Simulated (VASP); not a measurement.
A 1×1 slab of Si (diamond) (100) against its thickness and the width of the vacuum, ions relaxed. The 1×1 cell keeps the surface unreconstructed: the dimers of real Si(100), which lower its energy, can't form. Computed with PBE GGA, VASP's PBE PAW potentials (set 64) (plane waves; VASP).

Slab and bulk use different k-meshes, so the surface energy is good to a few per cent at best.

```json
[
 {"slab and vacuum": "6 layers, 4 Å", "surface energy (J/m²)": "(withheld)", "work function (eV)": "(withheld)"},
 {"slab and vacuum": "6 layers, 6 Å", "surface energy (J/m²)": "2.09", "work function (eV)": "5.22"},
 {"slab and vacuum": "6 layers, 8 Å", "surface energy (J/m²)": "2.10", "work function (eV)": "5.32"},
 {"slab and vacuum": "6 layers, 10 Å", "surface energy (J/m²)": "2.10", "work function (eV)": "5.34"},
 {"slab and vacuum": "2 layers, 15 Å", "surface energy (J/m²)": "1.57", "work function (eV)": "4.61"},
 {"slab and vacuum": "4 layers, 15 Å", "surface energy (J/m²)": "1.96", "work function (eV)": "5.29"},
 {"slab and vacuum": "6 layers, 15 Å", "surface energy (J/m²)": "2.10", "work function (eV)": "5.34"},
 {"slab and vacuum": "8 layers, 15 Å", "surface energy (J/m²)": "2.13", "work function (eV)": "5.39"},
 {"slab and vacuum": "10 layers, 15 Å", "surface energy (J/m²)": "2.15", "work function (eV)": "5.42"},
 {"slab and vacuum": "12 layers, 15 Å", "surface energy (J/m²)": "2.16", "work function (eV)": "5.45"},
 {"slab and vacuum": "16 layers, 15 Å", "surface energy (J/m²)": "2.16", "work function (eV)": "5.44"},
 {"slab and vacuum": "20 layers, 15 Å", "surface energy (J/m²)": "(withheld)", "work function (eV)": "(withheld)"},
 {"slab and vacuum": "6 layers, 20 Å", "surface energy (J/m²)": "2.10", "work function (eV)": "5.34"},
 {"slab and vacuum": "6 layers, 30 Å", "surface energy (J/m²)": "2.10", "work function (eV)": "5.34"}
]
```

Task: Some entries are withheld; supply them.

Result: 
- 6 layers, 4 Å, surface energy (J/m²): 1.97
- 6 layers, 4 Å, work function (eV): 4.51
- 20 layers, 15 Å, surface energy (J/m²): 2.16
- 20 layers, 15 Å, work function (eV): 5.44

Runs of the series that failed, ran out of time, didn't relax or are held back are left out.

The cell is a thin slab with vacuum, built from Si (diamond).
